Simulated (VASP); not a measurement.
Crystal: PtBr2.

```
Pt Br
1.0
     3.47538   -2.13048    0.00000
     3.47538    2.13048    0.00000
    -0.00342    0.00000    4.90102
Pt Br
1 2
Direct
  0.00000 0.00000 0.00000
  0.68790 0.68790 0.28890
  0.31210 0.31210 0.71110
```

The cell comes from a database or a generator and needn't be the stable form of this composition.

Program: VASP 6.6.1. Alike in all runs: task single point; potentials or basis VASP PAW PBE potentials, release 64 (Pt, Br); cell as given; k mesh 5 × 5 × 4; cutoff (eV) 520; smearing gaussian 0.05 eV.

Task: Order these runs on this cell by their pressure, lowest first.
A. level PBEsol+U; spin collinear, ferromagnetic start; U Pt d U = 4 eV
B. level r2SCAN+U; spin collinear, zero start; U Pt d U = 3 eV
C. level r2SCAN+U; spin collinear, random start; U Pt d U = 4 eV

Result: A (-6.4 GPa), B (-3.7 GPa), C (0.2 GPa).

Caveats: the PAW data sets were made with another functional, which shifts forces and pressure a little.

Time and hardware: 3 timed runs behind this (inputs of 3 atoms) needed 93 s to 10 min of wall time each, on one MPI rank of AMD EPYC 9R45 (Zen 5) or Intel Xeon 6975P-C (Granite Rapids). The hosts were shared with other jobs.
